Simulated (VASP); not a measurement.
An input for the unnamed code (written as the equivalent of a VASP run, and not itself run):

Unnamed-code input:
```yaml
crystal:
  lattice:
    - [0.0000000, 3.3800000, 3.3800000]
    - [3.3800000, 0.0000000, 3.3800000]
    - [3.3800000, 3.3800000, 0.0000000]
  atoms:
    - { symbol: Mg, position: [0.2500000, 0.2500000, 0.2500000] }
    - { symbol: Mg, position: [0.7500000, 0.7500000, 0.7500000] }
    - { symbol: Sn, position: [0.0000000, 0.0000000, 0.0000000] }
kpoints:
  mp_grid: { grid: [7, 7, 7] }
hamiltonian:
  xc: r2scan
  pseudopotentials: { kind: paw }
scf:
  occupations: { method: methfessel_paxton, width: 0.1 }
  max_iter: 100
relax:
  max_steps: 60
  f_tol: 0.02
  cell: {}
output: { forces: true, stress: true, eigenvalues: true }
```

Problem. Write the VASP files for the same calculation (r2SCAN).

Solution. This is not unique; one that fits is 
File KPOINTS:
```
K-points
0
G
 7 7 7
```

**INCAR**
```
SYSTEM = Mg2Sn
PREC = Accurate; ENCUT = 400; LREAL = .FALSE.
LASPH = .TRUE.
EDIFF = 1E-6; NELM = 100; ALGO = Normal
LMAXMIX = 4; LMIXTAU = .TRUE.
ISMEAR = 1; SIGMA = 0.1
METAGGA = R2SCAN
IBRION = 2; NSW = 60; ISIF = 3
EDIFFG = -0.02
LWAVE = .FALSE.; LCHARG = .FALSE.
```

POSCAR:
```
Mg2Sn
1
    0.0000000000     3.3800000000     3.3800000000
    3.3800000000     0.0000000000     3.3800000000
    3.3800000000     3.3800000000     0.0000000000
Mg Sn
2 1
Direct
  0.2500000000   0.2500000000   0.2500000000
  0.7500000000   0.7500000000   0.7500000000
  0.0000000000   0.0000000000   0.0000000000
```

POTCAR, in this order: Mg Sn_d (PBE.64 set). Program: vasp_std.

The two are equivalent in intent, not identical: each code has its own PAW files, so the cut-off isn't converted (ENCUT is set for VASP's; basis.ecutwfc is left out, and the unnamed code then takes the one that its files recommend); the unnamed code stops its SCF on the density residual and VASP on the energy change (EDIFF).

The compound is Mg2Sn in the antifluorite structure. This run relaxes it. Symmetry was kept, so distortions that lower it aren't found. The start is the result of an earlier pass.
